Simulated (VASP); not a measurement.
VASP ran on this input.

POSCAR:
```
SrSe
1.0
  0.0000000000   3.0395651017   3.0395651017
  3.0395651017   0.0000000000   3.0395651017
  3.0395651017   3.0395651017   0.0000000000
Sr Se
1 1
Cart
  0.0000000000   0.0000000000   0.0000000000
  3.0395651017   3.0395651017   3.0395651017
```

KPOINTS:
```
K-points
0
G
  7 7 7
0 0 0
```

**INCAR**
```
! general
SYSTEM =SrSe
PREC   =Accurate
ENCUT  =520
LREAL  =.FALSE.
LASPH  =.TRUE.

! electronic loop
EDIFF  =1E-7
NELM   =100
ALGO   =Normal
LMAXMIX=4

! smearing
ISMEAR =0
SIGMA  =0.05

! functional
GGA    =PS

! ions
ISIF   =2

! output
LWAVE  =.FALSE.
LCHARG =.FALSE.
```

POTCAR, in this order: Sr_sv Se (PBE.64 set). Program: vasp_std.

Question: Write an equivalent input for the unnamed code.

Answer: One equivalent input (not run):
Unnamed-code input:
```yaml
crystal:
  lattice:
    - [0.0000000, 3.0395651, 3.0395651]
    - [3.0395651, 0.0000000, 3.0395651]
    - [3.0395651, 3.0395651, 0.0000000]
  atoms:
    - { symbol: Sr, position: [0.0000000, 0.0000000, 0.0000000] }
    - { symbol: Se, position: [0.5000000, 0.5000000, 0.5000000] }
kpoints:
  mp_grid: { grid: [7, 7, 7] }
hamiltonian:
  xc: pbesol
  pseudopotentials: { kind: paw }
scf:
  occupations: { method: gaussian, width: 0.05 }
  max_iter: 100
output: { forces: true, stress: true, eigenvalues: true }
```
What does not carry over: each code has its own PAW files, so the cut-off isn't converted (ENCUT is set for VASP's; basis.ecutwfc is left out, and the unnamed code then takes the one that its files recommend); the unnamed code stops its SCF on the density residual and VASP on the energy change (EDIFF).

The compound is SrSe in the rock salt structure. This cell is one point of a volume scan, at 0.94 of the reference volume.
